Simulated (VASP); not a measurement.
# TiAs (CsCl type) (Pm-3m) in VASP: notebook

The runs below take TiAs (CsCl type) through electric field gradients, with revPBE, PBE.

All numbers are computed with VASP 6.6.1; they aren't measurements. Logs are shortened: lines on timing, memory, paths and dates and some standing lists are left out, and cuts for length are marked.

## 1. The cell of the first run

Symmetry: Pm-3m, No. 221, cubic system. Conventional cell: a = 3.130 Å, b = 3.130 Å, c = 3.130 Å, α = 90.00°, β = 90.00°, γ = 90.00°. Within 3.6 Å of Ti (site symmetry m-3m) lie 8 As at 2.71 Å and 6 Ti at 3.13 Å. Within 3.6 Å of As (site symmetry m-3m) lie 8 Ti at 2.71 Å and 6 As at 3.13 Å.

## 2. Electric field gradients, revPBE

INCAR reads:

```
ALGO = Normal ; EDIFF = 1E-8
ENCUT = 400 ; GGA = RE
GGA_COMPAT = F ; ISIF = 2
ISMEAR = -1 ; LASPH = T
LCHARG = F ; LEFG = T
LREAL = F ; LWAVE = F
NBANDS = 16 ; NELM = 120
PREC = Accurate ; SIGMA = 0.03
```

KPOINTS reads:

```
k-points
0
Gamma
  12 12 12
```

POSCAR reads:

```
TiAs
1.0
    3.1304521758      0.0000000000      0.0000000000
    0.0000000000      3.1304521758      0.0000000000
    0.0000000000      0.0000000000      3.1304521758
Ti As
1 1
Direct
    0.0000000000      0.0000000000      0.0000000000
    0.5000000000      0.5000000000      0.5000000000
```

Potentials or basis: VASP PAW PBE potentials, release 64 (Ti_sv, As).

Run with:

```sh
$ cat potpaw_PBE.64/Ti_sv/POTCAR potpaw_PBE.64/As/POTCAR > POTCAR
$ mpirun -np 1 vasp_std > vasp.out
```

OUTCAR:

```text
EDIFF = 1E-8
   ENCUT = 400
   GGA = RE
   ISIF = 2
   ISMEAR = -1
   LASPH = T
   LREAL = F
   NELM = 120
   PREC = Accurate

 ion  position               nearest neighbor table
   1  0.000  0.000  0.000-   2 2.71   2 2.71   2 2.71   2 2.71   2 2.71   2 2.71   2 2.71   2 2.71

   2  0.500  0.500  0.500-   1 2.71   1 2.71   1 2.71   1 2.71   1 2.71   1 2.71   1 2.71   1 2.71

  LATTYP: Found a simple cubic cell.
 ALAT       =     3.1304521758

  Lattice vectors:

 A1 = (   3.1304521758,   0.0000000000,   0.0000000000)
 A2 = (   0.0000000000,   3.1304521758,   0.0000000000)
 A3 = (   0.0000000000,   0.0000000000,   3.1304521758)

Analysis of symmetry for initial positions (statically):
=====================================================================
 Subroutine PRICEL returns:
 Original cell was already a primitive cell.

 Routine SETGRP: Setting up the symmetry group for a
 simple cubic supercell.

 Subroutine GETGRP returns: Found 48 space group operations
 (whereof 48 operations were pure point group operations)
 out of a pool of 48 trial point group operations.

The static configuration has the point symmetry O_h .

Analysis of symmetry for dynamics (positions and initial velocities):
=====================================================================
 Subroutine PRICEL returns:
 Original cell was already a primitive cell.

 Routine SETGRP: Setting up the symmetry group for a
 simple cubic supercell.

 Subroutine GETGRP returns: Found 48 space group operations
 (whereof 48 operations were pure point group operations)
 out of a pool of 48 trial point group operations.

The dynamic configuration has the point symmetry O_h .

 Subroutine INISYM returns: Found 48 space group operations
 (whereof 48 operations are pure point group operations),
 and found     1 'primitive' translations

----------------------------------------------------------------------------------------

                                     Primitive cell

  volume of cell :      30.6776

  direct lattice vectors                    reciprocal lattice vectors
     3.130452176  0.000000000  0.000000000     0.319442670  0.000000000  0.000000000
     0.000000000  3.130452176  0.000000000     0.000000000  0.319442670  0.000000000
[... 124 lines left out ...]
 Free energy of the ion-electron system (eV)
  ---------------------------------------------------
  ext. energy  EPLUGINS =         0.00000000
  ---------------------------------------------------
  free energy    TOTEN  =       -12.89412408 eV

  energy without entropy =      -12.88600812  energy(sigma->0) =      -12.89006610

 E-fermi :   9.3098     XC(G=0): -11.8473

 val. band max:        9.3061364748   @ k =   0.4167   0.3333   0.0833
 cond. band min:       9.3144685676   @ k =   0.3333   0.3333   0.0000
 fundamental gap:      0.0083320928
 Fermi energy:         9.3097628711

 k-point     1 :       0.0000    0.0000    0.0000
  band No.  band energies     occupation
      1     -47.5272      2.00000
      2     -23.6863      2.00000
      3     -23.6863      2.00000
      4     -23.6863      2.00000
      5      -4.3507      2.00000
      6       7.9108      2.00000
[... 433 lines left out ...]
      3     -23.8140      2.00000
      4     -23.6539      2.00000
      5      -1.6489      2.00000
      6       4.1676      2.00000
[... 8 lines left out ...]
     15      18.8701      0.00000
     16      22.0365      0.00000

 [... further k-points ...]

------------------------ aborting loop because EDIFF is reached ----------------------------------------

  FORCE on cell =-STRESS in cart. coord.  units (eV):
  Direction    XX          YY          ZZ          XY          YZ          ZX
  --------------------------------------------------------------------------------------
  -------------------------------------------------------------------------------------
  Total        2.0294511      2.0294511      2.0294511     -0.0000000     -0.0000000      0.0000000
  in kB      105.9907479    105.9907479    105.9907479     -0.0000000     -0.0000000      0.0000000
  external PRESSURE =     105.9907479 kB  Pullay stress =       0.0000000 kB

 VOLUME and BASIS-vectors are now :
 -----------------------------------------------------------------------------
  energy-cutoff  :      400.00
  volume of cell :       30.68
      direct lattice vectors                 reciprocal lattice vectors
     3.130452176  0.000000000  0.000000000     0.319442670  0.000000000  0.000000000
     0.000000000  3.130452176  0.000000000     0.000000000  0.319442670  0.000000000
     0.000000000  0.000000000  3.130452176     0.000000000  0.000000000  0.319442670

 POSITION                                       TOTAL-FORCE (eV/Angst)
 -----------------------------------------------------------------------------------
      0.00000      0.00000      0.00000         0.000000      0.000000      0.000000
      1.56523      1.56523      1.56523         0.000000      0.000000      0.000000
 -----------------------------------------------------------------------------------
    total drift:                                0.000000      0.000000      0.000000

  FREE ENERGIE OF THE ION-ELECTRON SYSTEM (eV)
  ---------------------------------------------------
  free  energy   TOTEN  =       -12.8941240834 eV

  energy  without entropy=      -12.8860081214  energy(sigma->0) =      -12.89006610

 Electric field gradients (V/A^2)
---------------------------------------------------------------------
 ion       V_xx      V_yy      V_zz      V_xy      V_xz      V_yz
---------------------------------------------------------------------
   1       0.000     0.000    -0.000     0.000    -0.000     0.000
   2      -0.000    -0.000     0.000    -0.000    -0.000    -0.000
---------------------------------------------------------------------

 Electric field gradients after diagonalization (V/A^2)
 (convention: |V_zz| > |V_xx| > |V_yy|)
----------------------------------------------------------------------
 ion       V_xx      V_yy      V_zz     asymmetry (V_yy - V_xx)/ V_zz
----------------------------------------------------------------------
   1       0.000     0.000    -0.000       0.468
   2      -0.000    -0.000     0.000       0.063
----------------------------------------------------------------------

           NMR quadrupolar parameters

 Cq : quadrupolar parameter    Cq=e*Q*V_zz/h
 eta: asymmetry parameters     (V_yy - V_xx)/ V_zz
 Q  : nuclear electric quadrupole moment in mb (millibarn)
----------------------------------------------------------------------
 ion       Cq(MHz)       eta       Q (mb)
----------------------------------------------------------------------
   1      -0.000       0.468       1.000
   2       0.000       0.063       1.000
----------------------------------------------------------------------
```

Wall time 23 s (1 thread of Intel Xeon (Emerald Rapids), shared host); peak memory 0.15 GiB.

Results:

```yaml
Free_energy: -12.8941 eV
Pressure: 10.6 GPa
Band_gap_on_the_k_mesh: zero (an odd number of electrons rules out a gap without spin polarisation)
Largest_electric_field_gradient_by_atom: under 0.05 V/Å² on every atom
```

Levels at points of the mesh, in eV from the Fermi level:
```
           k point  band 4  band 5  band 6  band 7  band 8  band 9  band 10  band 11  band 12  band 13
(0.00, 0.00, 0.00)  -33.00  -13.66   -1.40   -1.40    0.88    0.88     0.88     2.01     2.01     2.01
(0.50, 0.00, 0.00)  -32.97  -11.50   -6.97   -1.02   -1.02   -0.55     2.18     2.96     6.03     6.03
(0.50, 0.50, 0.00)  -32.96  -10.52   -4.52   -4.52   -1.35    0.87     0.87     2.48     2.97     3.27
(0.50, 0.50, 0.50)  -33.14   -8.16   -5.08   -5.08   -5.08    3.04     3.04     3.32     3.32     3.32
```

Caveat: the cell stands under pressure; the PAW data sets were made with another functional, which shifts forces and pressure a little; an odd number of electrons without spin polarisation forces a metal; a magnetic or distorted state may lie lower.

(Continued in part 2 of 2.)
